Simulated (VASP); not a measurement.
From an unnamed-code input to VASP: SiGe (wurtzite)

Unnamed-code input

```yaml
crystal:
  lattice:
    - [3.9064373084, 0.0, 0.0]
    - [-1.9532186542, 3.3830739474, 0.0]
    - [0.0, 0.0, 6.4478110297]
  atoms:
    - { symbol: Ge, position: [0.3333333333, 0.6666666667, 0.0003974035] }
    - { symbol: Ge, position: [0.6666666667, 0.3333333333, 0.5003974035] }
    - { symbol: Si, position: [0.3333333333, 0.6666666667, 0.3746025965] }
    - { symbol: Si, position: [0.6666666667, 0.3333333333, 0.8746025965] }
kpoints:
  mp_grid: { grid: [12, 12, 4] }
  band_path:
    path:
      - [[0.0, 0.0, 0.0], [0.5, 0.0, 0.0], [0.3333333333, 0.3333333333, 0.0], [0.0, 0.0, 0.0], [0.0, 0.0, 0.5], [0.5, 0.0, 0.5], [0.3333333333, 0.3333333333, 0.5], [0.0, 0.0, 0.5]]
      - [[0.5, 0.0, 0.5], [0.5, 0.0, 0.0]]
      - [[0.3333333333, 0.3333333333, 0.0], [0.3333333333, 0.3333333333, 0.5]]
    npoints: 10
hamiltonian:
  xc: pbe
scf:
  occupations: { method: fermi_dirac, width: 0.02 }
  n_extra_bands: 5
output:
  forces: true
  stress: true
  eigenvalues: true
```

Problem. Write VASP inputs for this cell and level of theory.

Solution. 

INCAR

```
IBRION = -1
NBANDS = 26
NSW = 0
SIGMA = 0.02
ISMEAR = -1
ISIF = 2
NELM = 120
EDIFF = 1E-7
LCHARG = .TRUE.
ENCUT = 520
LREAL = .FALSE.
LASPH = .TRUE.
LWAVE = .FALSE.
LELF = .TRUE.
PREC = Accurate
GGA = PE
```

KPOINTS

```
KPOINTS created by Atomic Simulation Environment
0
Gamma
12 12 4
0 0 0
```

KPOINTS_OPT

```
special points
6
Reciprocal
0.0000000000 0.0000000000 0.0000000000 1
0.5000000000 0.0000000000 0.0000000000 1
0.3333333333 0.3333333333 0.0000000000 1
0.0000000000 0.0000000000 0.5000000000 1
0.5000000000 0.0000000000 0.5000000000 1
0.3333333333 0.3333333333 0.5000000000 1
```

POSCAR

```
Ge Si
 1.0000000000000000
     3.9064373084030137    0.0000000000000000   -0.0000000000000000
    -1.9532186542015069    3.3830739473683153    0.0000000000000000
    -0.0000000000000000    0.0000000000000000    6.4478110296505387
 Ge  Si
   2   2
Cartesian
  0.0000000000000001  2.2553826315788768  0.0025623825255206
  1.9532186542015069  1.1276913157894384  3.2264678973507914
  0.0000000000000001  2.2553826315788768  2.4153667535934313
  1.9532186542015069  1.1276913157894384  5.6392722684187024
```

VASP ran with the recommended PBE PAW datasets (36 valence electrons in the cell). Other inputs would serve too.

```json
{"": "gap between bands v and c", "unnamed code": "0.45 eV", "VASP": "0.45 eV"}
{"": "least direct gap", "unnamed code": "0.46 eV", "VASP": "0.46 eV"}
{"": "pressure", "unnamed code": "2.3 GPa", "VASP": "2.2 GPa"}
```

The two codes use different PAW datasets and cutoffs. VASP's cell holds 36 valence electrons and the unnamed code's 36. The unnamed code's stress includes a Pulay correction; VASP's doesn't. The unnamed code solved a whole band path, VASP its corner points and band edges.

Time and hardware: the PBE single point behind this (4 atoms in its input) took 2 min of wall time on one MPI rank of Intel Xeon Platinum 8488C. Command: `mpirun -np 1 vasp_std`. The host was shared with other jobs, which can slow a run.
